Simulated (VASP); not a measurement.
Data:

```
CELL_PARAMETERS angstrom
      2.82727     0.00000     0.00000
      0.00000     3.99837     0.00000
      0.00000     0.00000    26.00898
ATOMIC_POSITIONS crystal
  Li 0.00000 0.00000 0.31461
  Li 0.50000 0.50000 0.35992
  Li 0.00000 0.00000 0.41940
  Li 0.50000 0.50000 0.47219
  Li 0.00000 0.00000 0.52781
  Li 0.50000 0.50000 0.58060
  Li 0.00000 0.00000 0.64008
  Li 0.50000 0.50000 0.68539
  H  0.50000 0.00000 0.36218
  H  0.00000 0.50000 0.31030
  H  0.50000 0.00000 0.47245
  H  0.00000 0.50000 0.41862
  H  0.50000 0.00000 0.58138
  H  0.00000 0.50000 0.52755
  H  0.50000 0.00000 0.68970
  H  0.00000 0.50000 0.63782
```

Level of theory: PBE GGA, VASP's PBE PAW potentials (set 64) (plane waves; VASP). Run with PREC = Normal, 450 eV cut-off, 7×5×1 Γ-centred mesh, Gaussian smearing of 0.050 eV, potentials Li_sv H.

Q: Predict the energy per atom (σ→0).

A: 
* **energy per atom (σ→0)**: -3.001 eV/atom

Total energies compare only between runs with the same potentials, cut-off and functional.

The cell is a thin slab with vacuum, built from LiH (rock salt): (110) face.
